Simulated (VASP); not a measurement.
**KCl in VASP: how settings move the PBE single point**

Aim: see what changed inputs do to the PBE single point of KCl in the zincblende structure, under -2.5 % strain along x alone. This is a trial cell built on a prototype, not taken from a measured structure, and it needn't be the compound's ground state.

Program: VASP 6.6.1. PAW datasets, plane waves. The calculation is spin-unpolarised, and the structure need not be a phase that has been made.

## Step 1: The cell

The cell comes from an earlier relaxation with r2SCAN in another program, then strained, with the atoms relaxed again. Some of the altered inputs switch spin polarisation on.

Space group I-4m2 (No. 119), tetragonal; a = 4.960 Å, c = 6.839 Å in the conventional setting, 42.06 Å³ an atom. Near K stand 4 Cl at 3.01 Å; near Cl stand 4 K at 3.01 Å.

Structure file:

```xyz
2
Lattice="0.0000 3.5073 3.5073 3.4196 0.0000 3.5073 3.4196 3.5073 0.0000" Properties=species:S:1:pos:R:3 pbc="T T T"
K     0.0000    0.0000    0.0000
Cl    1.7098    1.7536    1.7536
```

## Step 2: The reference run

INCAR reads:

```
ENCUT = 520.000000
SIGMA = 0.020000
EDIFF = 1.00e-07
GGA = PE
PREC = Accurate
IBRION = -1
ISIF = 2
ISMEAR = -1
NBANDS = 15
NELM = 120
NSW = 0
LASPH = .TRUE.
LCHARG = .FALSE.
LWAVE = .FALSE.
LREAL = .FALSE.
```

KPOINTS reads:

```
KPOINTS created by Atomic Simulation Environment
0
Gamma
6 6 6
0 0 0
```

POSCAR reads:

```
K  Cl
 1.0000000000000000
     0.0000000000000000    3.5072828303999999    3.5072828303999999
     3.4196007597000002    0.0000000000000000    3.5072828303999999
     3.4196007597000002    3.5072828303999999    0.0000000000000000
 K   Cl
   1   1
Cartesian
  0.0000000000000000  0.0000000000000000  0.0000000000000000
  1.7098003798500003  1.7536414151999997  1.7536414151999999
```

A file KPOINTS_OPT adds named points for the levels; it doesn't enter the self-consistent loop.

Potentials: the recommended PBE PAW datasets, 16 valence electrons.

Launch:

```
mpirun -np 1 vasp_std
```

The closing lines of the self-consistent loop in OSZICAR:

```text
DAV:  12    -0.661204115803E+01   -0.12167E-04   -0.10786E-05   928   0.266E-02    0.864E-03
DAV:  13    -0.661204178415E+01   -0.62611E-06   -0.26321E-06  1222   0.122E-02    0.283E-03
DAV:  14    -0.661204171752E+01    0.66631E-07   -0.15319E-07  1032   0.278E-03
   1 F= -.66120417E+01 E0= -.66120417E+01  d E =-.143621E-12
```

Wall time 47 s (1 MPI rank of Intel Xeon Platinum 8488C, shared host); peak memory 0.23 GiB.

Values of the reference: energy (σ→0) -6.6120 eV, pressure 0.62 GPa, gap on the mesh 4.82 eV.

## Step 3: Try 1

INCAR reads:

```
ENCUT = 520.000000
EDIFF = 1.00e-07
PREC = Accurate
IBRION = -1
ISIF = 2
NBANDS = 15
NELM = 120
NSW = 0
LASPH = .TRUE.
LCHARG = .FALSE.
LWAVE = .FALSE.
LREAL = .FALSE.
METAGGA = RTPSS
ISMEAR = 0
SIGMA = 0.3
```

KPOINTS is that of step 2.

POSCAR is that of step 2.

Launch:

```
mpirun -np 1 vasp_std
```

Printed to the terminal (iteration lines stand in OSZICAR):

```text
POSCAR found type information on POSCAR K Cl
 POSCAR found :  2 types and       2 ions
 -----------------------------------------------------------------------------
|                                                                             |
|                                                                             |
|     You enforced a specific xc type in the INCAR file but a different       |
|     I HOPE YOU KNOW WHAT YOU ARE DOING!                                     |
|                                                                             |
 -----------------------------------------------------------------------------

 LDA part: xc-table for (None), standard interpolation
 POSCAR, INCAR and KPOINTS ok, starting setup
 FFT: planning ... GRIDC
 FFT: planning ... GRID_SOFT
 FFT: planning ... GRID
 WAVECAR not read
 entering main loop
```

OSZICAR:

```text
N       E                     dE             d eps       ncg     rms          rms(c)
DAV:   1     0.211497319721E+03    0.21150E+03   -0.12280E+04   936   0.275E+04
DAV:   2    -0.145960512782E+04   -0.16711E+04   -0.14246E+04  1565   0.374E+02
DAV:   3    -0.166939456356E+04   -0.20979E+03   -0.20921E+03  1345   0.454E+02
DAV:   4    -0.167305059634E+04   -0.36560E+01   -0.35428E+01  1497   0.766E+01
DAV:   5    -0.167335866495E+04   -0.30807E+00   -0.30610E+00  1296   0.166E+01    0.110E+02
DAV:   6    -0.846157799537E+01    0.16649E+04   -0.61595E+03   942   0.157E+02    0.410E+01
DAV:   7    -0.840926911195E+01    0.52309E-01   -0.18460E+00  1433   0.865E+00    0.287E+01
DAV:   8    -0.821025635501E+01    0.19901E+00   -0.60792E-01  1131   0.405E+00    0.164E+01
DAV:   9    -0.824376272336E+01   -0.33506E-01   -0.81203E-02  1166   0.161E+00    0.906E+00
DAV:  10    -0.828963172723E+01   -0.45869E-01   -0.12470E-01   991   0.195E+00    0.579E-01
DAV:  11    -0.829464571988E+01   -0.50140E-02   -0.83680E-03  1402   0.458E-01    0.453E-01
DAV:  12    -0.829945225321E+01   -0.48065E-02   -0.64297E-03   907   0.535E-01    0.467E-01
DAV:  13    -0.829952980431E+01   -0.77551E-04   -0.14312E-04  1309   0.908E-02    0.229E-01
DAV:  14    -0.829959548785E+01   -0.65684E-04   -0.12931E-04   907   0.867E-02    0.388E-02
DAV:  15    -0.829960509281E+01   -0.96050E-05   -0.83659E-06  1208   0.220E-02    0.634E-03
DAV:  16    -0.829960574130E+01   -0.64849E-06   -0.18213E-06   928   0.109E-02    0.333E-03
DAV:  17    -0.829960541594E+01    0.32536E-06   -0.58982E-07   942   0.579E-03    0.987E-04
DAV:  18    -0.829960554169E+01   -0.12575E-06   -0.79926E-08  1010   0.228E-03    0.524E-04
DAV:  19    -0.829960551603E+01    0.25657E-07   -0.10161E-08   856   0.883E-04
   1 F= -.82996055E+01 E0= -.82996055E+01  d E =-.217737E-11
```

OUTCAR, selected sections:

```text
k-points           NKPTS =     30   k-points in BZ     NKDIM =     30   number of bands    NBANDS=     15

   NELECT =      16.0000    total number of electrons

   dimension x,y,z NGX =    40 NGY =   36 NGZ =   36
   dimension x,y,z NGXF=    80 NGYF=   72 NGZF=   72

  energy-cutoff  :      520.00
  volume of cell :       84.13
      direct lattice vectors                 reciprocal lattice vectors
     0.000000000  3.507282830  3.507282830    -0.146215899  0.142560502  0.142560502
     3.419600760  0.000000000  3.507282830     0.146215899 -0.142560502  0.142560502
     3.419600760  3.507282830  0.000000000     0.146215899  0.142560502 -0.142560502

 k-points in reciprocal lattice and weights: KPOINTS created by Atomic Simulation Env
   0.00000000  0.00000000  0.00000000       0.005
   0.16666667 -0.00000000 -0.00000000       0.037
   0.33333333 -0.00000000 -0.00000000       0.037
   0.50000000  0.00000000  0.00000000       0.019
   0.16666667  0.16666667  0.00000000       0.019
   0.33333333  0.16666667 -0.00000000       0.074
   0.50000000  0.16666667 -0.00000000       0.074
  -0.33333333  0.16666667  0.00000000       0.074
[... 22 more k-points ...]

 E-fermi :  -1.7336

 k-point     1 :       0.0000    0.0000    0.0000
  band No.  band energies     occupation
      1     -30.9847      2.00000
      2     -15.3424      2.00000
      3     -13.9892      2.00000
      4     -13.9859      2.00000
      5     -13.9859      2.00000
      6      -3.2836      2.00000
      7      -3.2836      2.00000
      8      -3.2744      2.00000
      9       2.1268      0.00000
     10       6.5282      0.00000
     11       6.7056      0.00000
     12       7.6640      0.00000
     13       7.6640      0.00000
     14       7.7816      0.00000
     15       8.7994      0.00000

 k-point     2 :       0.1667   -0.0000   -0.0000
  band No.  band energies     occupation
      1     -30.9839      2.00000
      2     -15.3880      2.00000
      3     -13.9909      2.00000
      4     -13.9891      2.00000
      5     -13.9359      2.00000
      6      -3.3689      2.00000
      7      -3.2765      2.00000
      8      -3.2668      2.00000
      9       2.5604      0.00000
     10       6.2898      0.00000
     11       6.4177      0.00000
     12       7.3952      0.00000
     13       7.9586      0.00000
     14       8.0960      0.00000
     15       8.1751      0.00000

 k-point     3 :       0.3333   -0.0000   -0.0000
  band No.  band energies     occupation
      1     -30.9822      2.00000
      2     -15.4701      2.00000
      3     -13.9962      2.00000
      4     -13.9954      2.00000
      5     -13.8439      2.00000
      6      -3.5096      2.00000
      7      -3.2630      2.00000
      8      -3.2468      2.00000
      9       3.5627      0.00000
     10       6.0383      0.00000
     11       6.1546      0.00000
     12       6.2640      0.00000
     13       7.8621      0.00000
     14       7.9491      0.00000
     15       7.9908      0.00000

[... the tables of k-points 4 to 30 left out ...]

  Total        0.3745163      0.3791028      0.3791028     -0.0000000      0.0000000     -0.0000000
  in kB        7.1323773      7.2197247      7.2197247     -0.0000000      0.0000000     -0.0000000
  external PRESSURE =       7.1906089 kB  Pullay stress =       0.0000000 kB

 POSITION                                       TOTAL-FORCE (eV/Angst)
 -----------------------------------------------------------------------------------
      0.00000      0.00000      0.00000         0.000000      0.000000      0.000000
      1.70980      1.75364      1.75364        -0.000000     -0.000000     -0.000000
 -----------------------------------------------------------------------------------
    total drift:                               -0.000001     -0.000000     -0.000000

  FREE ENERGIE OF THE ION-ELECTRON SYSTEM (eV)
  ---------------------------------------------------
  free  energy   TOTEN  =        -8.2996055160 eV

  energy  without entropy=       -8.2996055160  energy(sigma->0) =       -8.29960552
```

It took 2.9 min on 1 MPI rank of Intel Xeon Platinum 8488C, shared host; peak memory 0.24 GiB.

Changed: METAGGA = RTPSS, ISMEAR = 0, SIGMA = 0.3. The run ends normally. Its total energy is on another scale than the reference's; the gap on the mesh goes from 4.82 to 5.35 eV. The functional is now revTPSS, on datasets made with PBE. 

## Step 4: Try 2

INCAR reads:

```
ENCUT = 520.000000
GGA = PE
PREC = Accurate
IBRION = -1
ISIF = 2
NBANDS = 15
NSW = 0
LASPH = .TRUE.
LCHARG = .FALSE.
LWAVE = .FALSE.
LREAL = .FALSE.
AMIX = 0.1
EDIFF = 0.001
ISMEAR = 0
SIGMA = 0.01
NELM = 95
```

KPOINTS is that of step 2.

POSCAR is that of step 2.

Launch:

```
mpirun -np 1 vasp_std
```

Printed to the terminal (iteration lines stand in OSZICAR):

```text
POSCAR found type information on POSCAR K Cl
 POSCAR found :  2 types and       2 ions
 LDA part: xc-table for (Slater+PW92), standard interpolation
 POSCAR, INCAR and KPOINTS ok, starting setup
 FFT: planning ... GRIDC
 FFT: planning ... GRID_SOFT
 FFT: planning ... GRID
 WAVECAR not read
 entering main loop
```

OSZICAR:

```text
N       E                     dE             d eps       ncg     rms          rms(c)
DAV:   1     0.105039378408E+03    0.10504E+03   -0.66413E+03   900   0.909E+02
DAV:   2     0.679973075340E+00   -0.10436E+03   -0.94653E+02  1225   0.227E+02
DAV:   3    -0.679757672558E+01   -0.74775E+01   -0.74376E+01  1201   0.537E+01
DAV:   4    -0.708475418060E+01   -0.28718E+00   -0.28709E+00  1534   0.963E+00
DAV:   5    -0.708707578700E+01   -0.23216E-02   -0.23216E-02  1208   0.949E-01    0.358E+00
DAV:   6    -0.688382815969E+01    0.20325E+00   -0.75338E-02  1215   0.128E+00    0.327E+00
DAV:   7    -0.658781212010E+01    0.29602E+00   -0.10001E+00  1145   0.454E+00    0.296E+00
DAV:   8    -0.660603958510E+01   -0.18227E-01   -0.63633E-02  1203   0.173E+00    0.138E+00
DAV:   9    -0.661166352610E+01   -0.56239E-02   -0.27660E-02   928   0.107E+00    0.307E-01
DAV:  10    -0.661151668787E+01    0.14684E-03   -0.21380E-03  1313   0.258E-01
   1 F= -.66115167E+01 E0= -.66115167E+01  d E =-.243219E-18
```

OUTCAR, selected sections:

```text
k-points           NKPTS =     30   k-points in BZ     NKDIM =     30   number of bands    NBANDS=     15

   NELECT =      16.0000    total number of electrons

   dimension x,y,z NGX =    40 NGY =   36 NGZ =   36
   dimension x,y,z NGXF=    80 NGYF=   72 NGZF=   72

  energy-cutoff  :      520.00
  volume of cell :       84.13
      direct lattice vectors                 reciprocal lattice vectors
     0.000000000  3.507282830  3.507282830    -0.146215899  0.142560502  0.142560502
     3.419600760  0.000000000  3.507282830     0.146215899 -0.142560502  0.142560502
     3.419600760  3.507282830  0.000000000     0.146215899  0.142560502 -0.142560502

 k-points in reciprocal lattice and weights: KPOINTS created by Atomic Simulation Env
   0.00000000  0.00000000  0.00000000       0.005
   0.16666667 -0.00000000 -0.00000000       0.037
   0.33333333 -0.00000000 -0.00000000       0.037
   0.50000000  0.00000000  0.00000000       0.019
   0.16666667  0.16666667  0.00000000       0.019
   0.33333333  0.16666667 -0.00000000       0.074
   0.50000000  0.16666667 -0.00000000       0.074
  -0.33333333  0.16666667  0.00000000       0.074
[... 22 more k-points ...]

 E-fermi :  -3.0986

 k-point     1 :       0.0000    0.0000    0.0000
  band No.  band energies     occupation
      1     -30.3276      2.00000
      2     -14.9259      2.00000
      3     -13.8291      2.00000
      4     -13.8259      2.00000
      5     -13.8259      2.00000
      6      -3.2134      2.00000
      7      -3.2134      2.00000
      8      -3.2044      2.00000
      9       1.6469      0.00000
     10       6.1705      0.00000
     11       6.3451      0.00000
     12       7.2491      0.00000
     13       7.2491      0.00000
     14       7.3724      0.00000
     15       8.3677      0.00000

 k-point     2 :       0.1667   -0.0000   -0.0000
  band No.  band energies     occupation
      1     -30.3267      2.00000
      2     -14.9802      2.00000
      3     -13.8308      2.00000
      4     -13.8291      2.00000
      5     -13.7674      2.00000
      6      -3.3086      2.00000
      7      -3.2065      2.00000
      8      -3.1968      2.00000
      9       2.0867      0.00000
     10       5.9224      0.00000
     11       6.0484      0.00000
     12       6.9487      0.00000
     13       7.5465      0.00000
     14       7.6677      0.00000
     15       7.7511      0.00000

 k-point     3 :       0.3333   -0.0000   -0.0000
  band No.  band energies     occupation
      1     -30.3250      2.00000
      2     -15.0742      2.00000
      3     -13.8361      2.00000
      4     -13.8354      2.00000
      5     -13.6638      2.00000
      6      -3.4611      2.00000
      7      -3.1935      2.00000
      8      -3.1771      2.00000
      9       3.0952      0.00000
     10       5.5750      0.00000
     11       5.7745      0.00000
     12       5.8824      0.00000
     13       7.4511      0.00000
     14       7.5420      0.00000
     15       7.5805      0.00000

[... the tables of k-points 4 to 30 left out ...]

  Total        0.3583658      0.3633772      0.3633772      0.0000000      0.0000000     -0.0000000
  in kB        6.8248033      6.9202414      6.9202414      0.0000000      0.0000000     -0.0000000
  external PRESSURE =       6.8884287 kB  Pullay stress =       0.0000000 kB

 POSITION                                       TOTAL-FORCE (eV/Angst)
 -----------------------------------------------------------------------------------
      0.00000      0.00000      0.00000        -0.000000     -0.000000     -0.000000
      1.70980      1.75364      1.75364         0.000000      0.000000      0.000000
 -----------------------------------------------------------------------------------
    total drift:                               -0.000000      0.000000      0.000000

  FREE ENERGIE OF THE ION-ELECTRON SYSTEM (eV)
  ---------------------------------------------------
  free  energy   TOTEN  =        -6.6115166879 eV

  energy  without entropy=       -6.6115166879  energy(sigma->0) =       -6.61151669
```

It took 22 s on 1 MPI rank of Intel Xeon Platinum 8488C, shared host; peak memory 0.22 GiB.

Changed: AMIX = 0.1, EDIFF = 0.001, ISMEAR = 0, SIGMA = 0.01, NELM = 95. The run ends normally. Against the reference the energy moves by +0.3 meV/atom.

## Step 5: Try 3

INCAR: that of step 2 with these lines changed.

```diff
@@ -9,3 +9,2 @@
 NBANDS = 15
-NELM = 120
 NSW = 0
@@ -15 +14,4 @@
 LREAL = .FALSE.
+ISPIN = 2
+MAGMOM = 0.5 0.5
+NELM = 50
```

KPOINTS is that of step 2.

POSCAR is that of step 2.

Launch:

```
mpirun -np 1 vasp_std
```

Standard output, without the iteration lines:

```text
POSCAR found type information on POSCAR K Cl
 POSCAR found :  2 types and       2 ions
 LDA part: xc-table for (Slater+PW92), standard interpolation
 POSCAR, INCAR and KPOINTS ok, starting setup
 FFT: planning ... GRIDC
 FFT: planning ... GRID_SOFT
 FFT: planning ... GRID
 WAVECAR not read
 entering main loop
```

OSZICAR:

```text
N       E                     dE             d eps       ncg     rms          rms(c)
DAV:   1     0.104941964766E+03    0.10494E+03   -0.65193E+03  1800   0.880E+02
DAV:   2     0.112533172447E+01   -0.10382E+03   -0.94401E+02  2386   0.227E+02
DAV:   3    -0.663961436289E+01   -0.77649E+01   -0.77196E+01  2423   0.547E+01
DAV:   4    -0.697400760028E+01   -0.33439E+00   -0.33428E+00  3071   0.100E+01
DAV:   5    -0.697611960361E+01   -0.21120E-02   -0.21120E-02  2444   0.903E-01    0.450E+00
DAV:   6    -0.660793211470E+01    0.36819E+00   -0.74341E-01  2360   0.416E+00    0.285E+00
DAV:   7    -0.657338223740E+01    0.34550E-01   -0.19627E-01  1870   0.242E+00    0.196E+00
DAV:   8    -0.659483065923E+01   -0.21448E-01   -0.33264E-02  1944   0.125E+00    0.107E+00
DAV:   9    -0.660560432707E+01   -0.10774E-01   -0.67196E-03  2388   0.619E-01    0.350E-01
DAV:  10    -0.660989476493E+01   -0.42904E-02   -0.22437E-03  1856   0.361E-01    0.163E-01
DAV:  11    -0.661179108764E+01   -0.18963E-02   -0.11266E-03  1842   0.222E-01    0.594E-02
DAV:  12    -0.661205154196E+01   -0.26045E-03   -0.42949E-04  1849   0.164E-01    0.206E-02
DAV:  13    -0.661203200180E+01    0.19540E-04   -0.65103E-05  2060   0.650E-02    0.873E-03
DAV:  14    -0.661204081547E+01   -0.88137E-05   -0.12727E-05  2073   0.271E-02    0.489E-03
DAV:  15    -0.661204170565E+01   -0.89018E-06   -0.34645E-06  1989   0.142E-02    0.128E-03
DAV:  16    -0.661204178753E+01   -0.81880E-07   -0.49557E-07  2010   0.550E-03
   1 F= -.66120418E+01 E0= -.66120418E+01  d E =-.143907E-12  mag=    -0.0000
```

From OUTCAR:

```text
k-points           NKPTS =     30   k-points in BZ     NKDIM =     30   number of bands    NBANDS=     15

   NELECT =      16.0000    total number of electrons

   dimension x,y,z NGX =    40 NGY =   36 NGZ =   36
   dimension x,y,z NGXF=    80 NGYF=   72 NGZF=   72

  energy-cutoff  :      520.00
  volume of cell :       84.13
      direct lattice vectors                 reciprocal lattice vectors
     0.000000000  3.507282830  3.507282830    -0.146215899  0.142560502  0.142560502
     3.419600760  0.000000000  3.507282830     0.146215899 -0.142560502  0.142560502
     3.419600760  3.507282830  0.000000000     0.146215899  0.142560502 -0.142560502

 k-points in reciprocal lattice and weights: KPOINTS created by Atomic Simulation Env
   0.00000000  0.00000000  0.00000000       0.005
   0.16666667 -0.00000000 -0.00000000       0.037
   0.33333333 -0.00000000 -0.00000000       0.037
   0.50000000  0.00000000  0.00000000       0.019
   0.16666667  0.16666667  0.00000000       0.019
   0.33333333  0.16666667 -0.00000000       0.074
   0.50000000  0.16666667 -0.00000000       0.074
  -0.33333333  0.16666667  0.00000000       0.074
[... 22 more k-points ...]

 E-fermi :  -2.5571

 k-point     1 :       0.0000    0.0000    0.0000
  band No.  band energies     occupation
      1     -30.3215      1.00000
      2     -14.9056      1.00000
      3     -13.8232      1.00000
      4     -13.8201      1.00000
      5     -13.8201      1.00000
      6      -3.1958      1.00000
      7      -3.1958      1.00000
      8      -3.1867      1.00000
      9       1.6782      0.00000
     10       6.1798      0.00000
     11       6.3541      0.00000
     12       7.2639      0.00000
     13       7.2639      0.00000
     14       7.3865      0.00000
     15       8.3777      0.00000

 k-point     2 :       0.1667   -0.0000   -0.0000
  band No.  band energies     occupation
      1     -30.3207      1.00000
      2     -14.9606      1.00000
      3     -13.8249      1.00000
      4     -13.8233      1.00000
      5     -13.7608      1.00000
      6      -3.2909      1.00000
      7      -3.1889      1.00000
      8      -3.1792      1.00000
      9       2.1183      0.00000
     10       5.9340      0.00000
     11       6.0599      0.00000
     12       6.9715      0.00000
     13       7.5590      0.00000
     14       7.6783      0.00000
     15       7.7611      0.00000

 k-point     3 :       0.3333   -0.0000   -0.0000
  band No.  band energies     occupation
      1     -30.3190      1.00000
      2     -15.0557      1.00000
      3     -13.8302      1.00000
      4     -13.8296      1.00000
      5     -13.6560      1.00000
      6      -3.4433      1.00000
      7      -3.1759      1.00000
      8      -3.1595      1.00000
      9       3.1276      0.00000
     10       5.6030      0.00000
     11       5.7878      0.00000
     12       5.8954      0.00000
     13       7.4664      0.00000
     14       7.5505      0.00000
     15       7.5892      0.00000

[... the tables of k-points 4 to 30 left out ...]

  Total        0.3243796      0.3283962      0.3283962      0.0000000      0.0000000     -0.0000000
  in kB        6.1775626      6.2540556      6.2540556      0.0000000      0.0000000     -0.0000000
  external PRESSURE =       6.2285579 kB  Pullay stress =       0.0000000 kB

 POSITION                                       TOTAL-FORCE (eV/Angst)
 -----------------------------------------------------------------------------------
      0.00000      0.00000      0.00000        -0.000000      0.000000      0.000000
      1.70980      1.75364      1.75364         0.000000     -0.000000     -0.000000
 -----------------------------------------------------------------------------------
    total drift:                               -0.000000      0.000000      0.000000

  FREE ENERGIE OF THE ION-ELECTRON SYSTEM (eV)
  ---------------------------------------------------
  free  energy   TOTEN  =        -6.6120417875 eV

  energy  without entropy=       -6.6120417875  energy(sigma->0) =       -6.61204179
```

It took 63 s on 1 MPI rank of Intel Xeon Platinum 8488C, shared host; peak memory 0.28 GiB.

Changed: ISPIN = 2, MAGMOM = 0.5 0.5, NELM = 50. VASP runs to the end. Against the reference the energy moves by less than 0.1 meV/atom. The run starts with moments and ends with 0.00 μB a cell: no net moment is left.

(Part 1 of 2 ends here.)
